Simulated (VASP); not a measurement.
Computed with LDA (Ceperley-Alder, Perdew-Zunger), VASP's LDA PAW potentials (set 64) (plane waves; VASP).

Input for VASP

POSCAR:
```
P2Ru
5.7993360
  0.8660882901   0.0000000000   0.0000000000
  0.0000000000   1.0000000000   0.0000000000
  0.0000000000   0.0000000000   0.4910858760
P Ru
4 2
Cart
  0.2924606938   0.8738100000   0.2455429380
  0.5736275963   0.1261900000   0.2455429380
  0.7255048389   0.6261900000   0.0000000000
  0.1405834513   0.3738100000   0.0000000000
  0.4330441451   0.5000000000   0.2455429380
  0.0000000000   0.0000000000   0.0000000000
```

### KPOINTS
```
Automatic mesh
0
Gamma
5 4 8
0 0 0
```

### INCAR
```
ALGO=Normal
EDIFF=1E-6
ENCUT=300
ISIF=2
ISMEAR=-1
LASPH=T
LCHARG=F
LMAXMIX=4
LREAL=F
LWAVE=F
NELM=100
PREC=Accurate
SIGMA=0.01
SYSTEM=P2Ru
```

POTCAR, in this order: P Ru_pv (LDA.64 set). Program: vasp_std.

At this cut-off the stress carries a Pulay error, which pulls relaxed volumes low.

**Question.** Estimate the energy per atom (σ→0), pressure.

**Answer.** 
The energy per atom (σ→0) is -8290 meV/atom. The pressure comes out as 4.15 GPa.

**OSZICAR**
```
...
DAV:   7    -0.499262958150E+02    0.42079E+00   -0.46483E+00  2912   0.163E+01    0.897E+00
DAV:   8    -0.497400430814E+02    0.18625E+00   -0.64900E-01  2832   0.643E+00    0.728E-01
DAV:   9    -0.497396341415E+02    0.40894E-03   -0.59552E-02  3140   0.133E+00    0.353E-01
DAV:  10    -0.497390044658E+02    0.62968E-03   -0.45806E-03  2968   0.503E-01    0.166E-01
DAV:  11    -0.497389664295E+02    0.38036E-04   -0.38405E-04  2872   0.133E-01    0.430E-02
DAV:  12    -0.497389614205E+02    0.50090E-05   -0.62210E-05  2888   0.589E-02    0.208E-02
DAV:  13    -0.497389614140E+02    0.65165E-08   -0.65515E-06  2800   0.134E-02
   1 F= -.49738961E+02 E0= -.49738961E+02  d E =-.761149E-11
```

The structure comes from a computed database's P2Ru entry; how it stands against other phases isn't given here. The cell was not relaxed at this level.
